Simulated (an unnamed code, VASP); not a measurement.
# Cross-check of InAs between VASP and the unnamed code

Wanted: the spread between two codes on one cell, functional and k mesh. The cell is taken from a series of runs on this material, whose earlier steps may have relaxed, scaled, displaced or heated it; both programs get it as it stands.

Program: the unnamed code. Level of theory: plane waves, with VASP 6.6.1 beside it; PBE. Results are calculated unless marked as measured.

### Step 1. Starting point

The cell holds 2 atoms: 1 In and 1 As. Cell: a = 4.317 Å, b = 4.317 Å, c = 25.000 Å, α = 90.0°, β = 90.0°, γ = 120.0°. Vacuum lies along c.

As a file:

```
In As
1.0
     4.31724    0.00000    0.00000
    -2.15862    3.73884    0.00000
     0.00000    0.00000   25.00000
In As
1 1
Cartesian
  0.0000 2.4926 10.3418
  2.1586 1.2463 9.6582
```

### Step 2. VASP: zone-centre phonons, PBE, pair 1

Second derivatives magnify differences that forces hide, and they need a tight electronic threshold.

Lines of VASP's logs that name or quote its potential files are left out.

INCAR reads:

```
SYSTEM = InAs
PREC = Accurate
ENCUT = 500
EDIFF = 1E-08
NELM = 120
ISMEAR = 0
SIGMA = 0.01
LREAL = .FALSE.
ALGO = Normal
GGA = PE
NBANDS = 15
LORBIT = 11
LWAVE = .FALSE.
LCHARG = .FALSE.
ISIF = 2
IBRION = 8
LASPH = .TRUE.
GGA_COMPAT = .FALSE.
EFERMI = MIDGAP
NELMDL = -8
KPAR = 2
```

POSCAR reads:

```
InAs
1.0
    4.3172440441      0.0000000000      0.0000000000
   -2.1586220221      3.7388430165      0.0000000000
    0.0000000000      0.0000000000     25.0000000000
In As
1 1
Direct
    0.3333333333      0.6666666667      0.4136708375
    0.6666666666      0.3333333334      0.3863291625
```

KPOINTS reads:

```
Automatic mesh
0
Gamma
9 9 1
0 0 0
```

The projector-augmented-wave data sets are In_d and As (PBE family, release 64).

The run is started by

```bash
$ mpirun -np 2 vasp_std
```

Numbers of over 12 decimals in the logs are rounded to 6 here.

The program printed:

```text
[banner, memory and clock lines left out]
running    2 mpi-ranks, on    1 nodes
 distrk:  each k-point on    1 cores,    2 groups
 distr:  one band on    1 cores,    1 groups

 POSCAR found type information on POSCAR InAs
 POSCAR found :  2 types and       2 ions
 LDA part: xc-table for (Slater+PW92), standard interpolation
 POSCAR, INCAR and KPOINTS ok, starting setup
 FFT: planning ... GRIDC
 FFT: planning ... GRID_SOFT
 FFT: planning ... GRID
 WAVECAR not read
 entering main loop
       N       E                     dE             d eps       ncg     rms          rms(c)
DAV:   1     0.987895486002E+02    0.98790E+02   -0.63311E+03   424   0.785E+02
DAV:   2     0.232206462412E+01   -0.96467E+02   -0.93111E+02   451   0.206E+02
DAV:   3    -0.706137938618E+01   -0.93834E+01   -0.93336E+01   459   0.712E+01
DAV:   4    -0.736299368357E+01   -0.30161E+00   -0.30134E+00   458   0.161E+01
DAV:   5    -0.737562117451E+01   -0.12627E-01   -0.12627E-01   583   0.269E+00
DAV:   6    -0.737586437833E+01   -0.24320E-03   -0.24320E-03   490   0.266E-01
DAV:   7    -0.737586864789E+01   -0.42696E-05   -0.42694E-05   581   0.343E-02
DAV:   8    -0.737586875547E+01   -0.10758E-06   -0.10767E-06   526   0.502E-03    0.428E+00
DAV:   9    -0.695843465108E+01    0.41743E+00   -0.88236E-01   589   0.117E+01    0.231E+00
DAV:  10    -0.692226936947E+01    0.36165E-01   -0.26095E-01   479   0.330E+00    0.674E-01
DAV:  11    -0.691584815506E+01    0.64212E-02   -0.24188E-02   472   0.158E+00    0.304E-01
DAV:  12    -0.691357623223E+01    0.22719E-02   -0.41206E-03   479   0.411E-01    0.130E-01
DAV:  13    -0.691256196555E+01    0.10143E-02   -0.93845E-04   479   0.211E-01    0.790E-02
DAV:  14    -0.691179700588E+01    0.76496E-03   -0.82454E-04   430   0.157E-01    0.472E-02
[...]
DAV:  23    -0.691320326032E+01   -0.97665E-05   -0.42392E-07   430   0.195E-03    0.334E-04
DAV:  24    -0.691320443054E+01   -0.11702E-05   -0.21665E-08   430   0.533E-04    0.145E-04
DAV:  25    -0.691320531764E+01   -0.88709E-06   -0.23923E-08   353   0.578E-04    0.119E-04
DAV:  26    -0.691320545686E+01   -0.13922E-06   -0.14357E-09   362   0.372E-04    0.404E-05
DAV:  27    -0.691320552274E+01   -0.65886E-07   -0.88547E-11   320   0.128E-04    0.258E-05
DAV:  28    -0.691320556125E+01   -0.38505E-07    0.26560E-10   341   0.714E-05    0.260E-05
DAV:  29    -0.691320557359E+01   -0.12340E-07    0.54134E-10   334   0.730E-05    0.147E-05
DAV:  30    -0.691320557880E+01   -0.52150E-08    0.74369E-10   376   0.357E-05
   1 F= -.69132056E+01 E0= -.69132056E+01  d E =0.000000E+00
 Linear response reoptimize wavefunctions to high precision
DAV:   1    -0.691320558058E+01   -0.17772E-08    0.77958E-10   299   0.241E-05
DAV:   2    -0.691320558049E+01    0.86402E-10    0.78851E-10   390   0.116E-05
 Linear response DOF=           4
 Linear response progress:
  Degree of freedom:   1/  4
       N       E                     dE             d eps       ncg     rms          rms(c)
RMM:   1    -0.233396505743E+00   -0.23340E+00   -0.13260E-01  1653   0.464E+00
RMM:   2    -0.235652027319E+00   -0.22555E-02   -0.14182E-02  2132   0.106E+00    0.884E-02
RMM:   3    -0.235629541246E+00    0.22486E-04   -0.16800E-03  2258   0.326E-01    0.461E-02
RMM:   4    -0.235467863153E+00    0.16168E-03   -0.18064E-04  2379   0.114E-01    0.293E-02
RMM:   5    -0.235414854130E+00    0.53009E-04   -0.31348E-05  2327   0.453E-02    0.534E-03
RMM:   6    -0.235405132739E+00    0.97214E-05   -0.34883E-06  2517   0.183E-02    0.216E-03
RMM:   7    -0.235407716342E+00   -0.25836E-05   -0.17543E-06  2568   0.565E-03    0.167E-03
RMM:   8    -0.235406666893E+00    0.10494E-05   -0.88805E-07  2396   0.303E-03    0.612E-04
RMM:   9    -0.235406774137E+00   -0.10724E-06   -0.69478E-08  2657   0.139E-03    0.412E-04
RMM:  10    -0.235406669183E+00    0.10495E-06    0.46587E-07  2774   0.648E-04    0.444E-04
RMM:  11    -0.235406637832E+00    0.31351E-07    0.15583E-07  2592   0.344E-04    0.343E-04
RMM:  12    -0.235406448025E+00    0.18981E-06   -0.59971E-08  2399   0.283E-04    0.140E-04
RMM:  13    -0.235406447105E+00    0.91997E-09    0.24503E-08  2638   0.144E-04    0.511E-05
 first order change of Fermi-energy  -0.96231E+00
 force on displaced ion       1 direction 1 :  -8.756   0.000   0.000
 Linear response progress:
  Degree of freedom:   2/  4
       N       E                     dE             d eps       ncg     rms          rms(c)
RMM:   1    -0.245775966690E+00   -0.24578E+00   -0.76210E-02   477   0.535E+00
RMM:   2    -0.249781635535E+00   -0.40057E-02   -0.13857E-02   611   0.948E-01    0.829E-02
RMM:   3    -0.249694638105E+00    0.86997E-04   -0.13671E-03   669   0.290E-01    0.302E-02
RMM:   4    -0.249524915595E+00    0.16972E-03   -0.99094E-05   706   0.852E-02    0.215E-02
RMM:   5    -0.249416741262E+00    0.10817E-03   -0.17402E-05   670   0.344E-02    0.447E-03
RMM:   6    -0.249396571296E+00    0.20170E-04   -0.33286E-06   740   0.146E-02    0.247E-03
RMM:   7    -0.249402573406E+00   -0.60021E-05   -0.50236E-07   734   0.525E-03    0.215E-03
RMM:   8    -0.249418825599E+00   -0.16252E-04   -0.45966E-07   680   0.356E-03    0.605E-04
RMM:   9    -0.249423710561E+00   -0.48850E-05   -0.18798E-07   709   0.205E-03    0.718E-04
RMM:  10    -0.249426699984E+00   -0.29894E-05   -0.35389E-07   665   0.196E-03    0.537E-04
RMM:  11    -0.249428328340E+00   -0.16284E-05   -0.96385E-08   682   0.117E-03    0.425E-04
RMM:  12    -0.249429094349E+00   -0.76601E-06   -0.64892E-08   748   0.781E-04    0.212E-04
RMM:  13    -0.249429459112E+00   -0.36476E-06   -0.30082E-08   671   0.649E-04    0.179E-04
RMM:  14    -0.249428806728E+00    0.65238E-06   -0.21576E-08   743   0.410E-04    0.783E-05
RMM:  15    -0.249428515999E+00    0.29073E-06   -0.74477E-09   712   0.243E-04    0.106E-04
RMM:  16    -0.249428534198E+00   -0.18200E-07    0.55805E-09   750   0.106E-04    0.150E-04
RMM:  17    -0.249428828223E+00   -0.29402E-06   -0.41990E-09   706   0.995E-05    0.133E-04
RMM:  18    -0.249429112421E+00   -0.28420E-06   -0.28754E-09   730   0.911E-05    0.103E-04
RMM:  19    -0.249428981916E+00    0.13050E-06   -0.15855E-09   694   0.546E-05    0.922E-05
RMM:  20    -0.249428866231E+00    0.11568E-06    0.13054E-09   723   0.517E-05    0.117E-04
RMM:  21    -0.249428896684E+00   -0.30453E-07   -0.22739E-09   714   0.376E-05    0.130E-04
RMM:  22    -0.249428930097E+00   -0.33413E-07   -0.17014E-09   677   0.331E-05    0.138E-04
RMM:  23    -0.249428937123E+00   -0.70255E-08   -0.55600E-10   714   0.304E-05    0.147E-04
 first order change of Fermi-energy   0.19017E+01
 force on displaced ion       1 direction 3 :   0.000  -0.000  -2.531
 Linear response progress:
  Degree of freedom:   3/  4
       N       E                     dE             d eps       ncg     rms          rms(c)
RMM:   1    -0.480330127511E-01   -0.48033E-01    0.52872E-02  2517   0.157E+00
RMM:   2    -0.436620999185E-01    0.43709E-02    0.20610E-03  2074   0.636E-01    0.112E-01
RMM:   3    -0.446369308517E-01   -0.97483E-03   -0.16304E-03  2181   0.230E-01    0.515E-02
RMM:   4    -0.448516705046E-01   -0.21474E-03   -0.14689E-04  2262   0.797E-02    0.148E-02
RMM:   5    -0.449026544020E-01   -0.50984E-04   -0.20121E-05  2460   0.317E-02    0.701E-03
RMM:   6    -0.448901748153E-01    0.12480E-04   -0.23740E-06  2343   0.114E-02    0.144E-03
RMM:   7    -0.449003934732E-01   -0.10219E-04   -0.71780E-07  2532   0.389E-03    0.107E-03
RMM:   8    -0.449020447566E-01   -0.16513E-05   -0.97887E-08  2572   0.172E-03    0.829E-04
RMM:   9    -0.449037382885E-01   -0.16935E-05    0.35730E-07  2171   0.997E-04    0.213E-04
RMM:  10    -0.449039548887E-01   -0.21660E-06   -0.64679E-08  2673   0.412E-04    0.415E-05
RMM:  11    -0.449039872984E-01   -0.32410E-07   -0.20276E-07  2544   0.200E-04    0.242E-05
RMM:  12    -0.449041066480E-01   -0.11935E-06    0.13136E-08  2519   0.735E-05    0.104E-05
RMM:  13    -0.449041278573E-01   -0.21209E-07    0.83056E-10  2667   0.311E-05    0.910E-06
RMM:  14    -0.449041387442E-01   -0.10887E-07   -0.44574E-09  2560   0.157E-05    0.223E-06
RMM:  15    -0.449041401259E-01   -0.13818E-08    0.70124E-09  2386   0.101E-05    0.711E-07
 first order change of Fermi-energy   0.96225E+00
 force on displaced ion       2 direction 1 :  -8.764   0.001   0.001
 Linear response progress:
  Degree of freedom:   4/  4
       N       E                     dE             d eps       ncg     rms          rms(c)
RMM:   1    -0.602287675841E-01   -0.60229E-01    0.67781E-02   714   0.123E+00
RMM:   2    -0.593901624492E-01    0.83861E-03    0.63771E-04   605   0.351E-01    0.661E-02
RMM:   3    -0.596664201768E-01   -0.27626E-03   -0.82838E-04   694   0.150E-01    0.295E-02
RMM:   4    -0.596867904954E-01   -0.20370E-04   -0.67079E-05   730   0.540E-02    0.134E-02
RMM:   5    -0.596779473174E-01    0.88432E-05   -0.11230E-05   723   0.211E-02    0.610E-03
RMM:   6    -0.596650054048E-01    0.12942E-04   -0.31666E-06   680   0.105E-02    0.211E-03
RMM:   7    -0.596644160060E-01    0.58940E-06   -0.71090E-07   732   0.462E-03    0.191E-03
RMM:   8    -0.596641157116E-01    0.30029E-06   -0.16453E-07   723   0.171E-03    0.226E-03
RMM:   9    -0.596643513653E-01   -0.23565E-06   -0.86688E-08   701   0.113E-03    0.303E-03
RMM:  10    -0.596631867509E-01    0.11646E-05   -0.57451E-07   674   0.286E-03    0.367E-03
RMM:  11    -0.596634092735E-01   -0.22252E-06    0.44528E-08   685   0.982E-04    0.257E-03
RMM:  12    -0.596635284072E-01   -0.11913E-06    0.30923E-07   693   0.373E-04    0.121E-03
RMM:  13    -0.596642475371E-01   -0.71913E-06   -0.29343E-07   687   0.844E-04    0.279E-03
RMM:  14    -0.596646906220E-01   -0.44308E-06   -0.18450E-07   697   0.396E-04    0.293E-03
RMM:  15    -0.596645967642E-01    0.93858E-07    0.23758E-07   676   0.457E-04    0.340E-04
RMM:  16    -0.596646452471E-01   -0.48483E-07    0.11820E-07   701   0.201E-04    0.528E-05
RMM:  17    -0.596648543726E-01   -0.20913E-06   -0.17125E-07   708   0.215E-04    0.360E-04
RMM:  18    -0.596648939925E-01   -0.39620E-07    0.10252E-07   683   0.101E-04    0.181E-04
RMM:  19    -0.596649011562E-01   -0.71637E-08    0.27685E-08   720   0.792E-05    0.896E-05
 first order change of Fermi-energy  -0.19009E+01
 force on displaced ion       2 direction 3 :  -0.000  -0.000  -2.532
 Linear response finished
```

From OUTCAR (step 2):

```text
ion  position               nearest neighbor table
   1  0.333  0.667  0.414-   2 2.58   2 2.58   2 2.58
   2  0.667  0.333  0.386-   1 2.58   1 2.58   1 2.58

  LATTYP: Found a hexagonal cell.
 ALAT       =     4.3172440441
 C/A-ratio  =     5.7907312500

 Subroutine GETGRP returns: Found  6 space group operations
 (whereof  6 operations were pure point group operations)

The static configuration has the point symmetry C_3v.

 Found     12 irreducible k-points:

   k-points           NKPTS =     12   k-points in BZ     NKDIM =     12   number of bands    NBANDS=     15

   dimension x,y,z NGX =    32 NGY =   32 NGZ =  192
   dimension x,y,z NGXF=    64 NGYF=   64 NGZF=  384

   ENCUT  =  500.0 eV  36.75 Ry    6.06 a.u.   7.87  7.87 45.58*2*pi/ulx,y,z

   NELECT =      18.0000    total number of electrons

 k-points in reciprocal lattice and weights: Automatic mesh
   0.00000000  0.00000000  0.00000000       0.012
   0.11111111 -0.00000000  0.00000000       0.074
   0.22222222 -0.00000000  0.00000000       0.074
   0.33333333 -0.00000000  0.00000000       0.074
   0.44444444 -0.00000000  0.00000000       0.074
   0.11111111  0.11111111  0.00000000       0.074
   0.22222222  0.11111111  0.00000000       0.148
   0.33333333  0.11111111  0.00000000       0.148
   0.44444444  0.11111111  0.00000000       0.074
   0.22222222  0.22222222  0.00000000       0.074
   0.33333333  0.22222222  0.00000000       0.148
   0.33333333  0.33333333  0.00000000       0.025

 average (electrostatic) potential at core
       1-104.4555       2 -57.3142

  Total        0.5653350      0.5653350     -0.0057220     -0.0000000      0.0000000      0.0000000
  in kB        2.2445672      2.2445672     -0.0227182     -0.0000000      0.0000000      0.0000000
  external PRESSURE =       1.4888054 kB  Pullay stress =       0.0000000 kB

  energy-cutoff  :      500.00
  volume of cell :      403.54
      direct lattice vectors                 reciprocal lattice vectors
     4.317244044  0.000000000  0.000000000     0.231629250  0.133731210  0.000000000
    -2.158622022  3.738843017  0.000000000     0.000000000  0.267462420  0.000000000
     0.000000000  0.000000000 25.000000000     0.000000000  0.000000000  0.040000000

 POSITION                                       TOTAL-FORCE (eV/Angst)
 -----------------------------------------------------------------------------------
     -0.00000      2.49256     10.34177         0.000000      0.000000      0.009566
      2.15862      1.24628      9.65823        -0.000000     -0.000000     -0.009566
 -----------------------------------------------------------------------------------
    total drift:                                0.000000      0.000000      0.000405

 Eigenvectors and eigenvalues of the dynamical matrix
 ----------------------------------------------------

   1 f  =    6.872098 THz    43.178665 2PiTHz  229.228517 cm-1    28.420701 meV
             X         Y         Z           dx          dy          dz
     -0.000000  2.492562 10.341771     0.541167   -0.319058    0.000000
      2.158622  1.246281  9.658229    -0.670223    0.395147   -0.000000

   2 f  =    6.872098 THz    43.178665 2PiTHz  229.228517 cm-1    28.420701 meV
             X         Y         Z           dx          dy          dz
     -0.000000  2.492562 10.341771     0.319058    0.541167   -0.000000
      2.158622  1.246281  9.658229    -0.395147   -0.670223    0.000000

   3 f  =    3.694322 THz    23.212110 2PiTHz  123.229318 cm-1    15.278481 meV
             X         Y         Z           dx          dy          dz
     -0.000000  2.492562 10.341771    -0.000000   -0.000000   -0.628275
      2.158622  1.246281  9.658229    -0.000000   -0.000000    0.777991

   4 f/i=    0.000501 THz     0.003148 2PiTHz    0.016712 cm-1     0.002072 meV
             X         Y         Z           dx          dy          dz
     -0.000000  2.492562 10.341771    -0.000000   -0.000000   -0.777991
      2.158622  1.246281  9.658229    -0.000000   -0.000000   -0.628275

   5 f/i=    0.001424 THz     0.008949 2PiTHz    0.047507 cm-1     0.005890 meV
             X         Y         Z           dx          dy          dz
     -0.000000  2.492562 10.341771    -0.366119   -0.686511    0.000000
      2.158622  1.246281  9.658229    -0.295620   -0.554318    0.000000

   6 f/i=    0.001424 THz     0.008949 2PiTHz    0.047507 cm-1     0.005890 meV
             X         Y         Z           dx          dy          dz
     -0.000000  2.492562 10.341771    -0.686511    0.366119   -0.000000
      2.158622  1.246281  9.658229    -0.554318    0.295620   -0.000000

 ELASTIC MODULI CONTR FROM IONIC RELAXATION (kBar)
 Direction    XX          YY          ZZ          XY          YZ          ZX
 --------------------------------------------------------------------------------
 XX         -52.4644     10.1231     -9.8519      0.0000    -19.3322      0.0000
 YY          10.1231    -52.4644     -9.8519      0.0000     19.3322     -0.0000
 ZZ          -9.8519     -9.8519     -4.5846      0.0000      0.0000      0.0000
 XY           0.0000      0.0000      0.0000    -31.2938     -0.0000    -24.0226
 YZ         -19.3322     19.3322      0.0000     -0.0000    -11.9428      0.0000
 ZX           0.0000     -0.0000      0.0000    -24.0226      0.0000    -18.4409
 --------------------------------------------------------------------------------
```

(Part 1 of 3 ends here.)

[Lines on the potential files, build, host, timing and source positions are cut from VASP's logs without a mark.]

[Logs are printed without paths, hosts, clocks, repeated set-up lines and the standing remarks that a program may print on its own settings, such as how far it seeks lower states.]

[Hosts, paths, dates, database ids (printed as entryN), source tags and the programs' standing remarks are cut or masked in the printed files.]

[VASP runs that did not converge can be left out without a line of their own.]
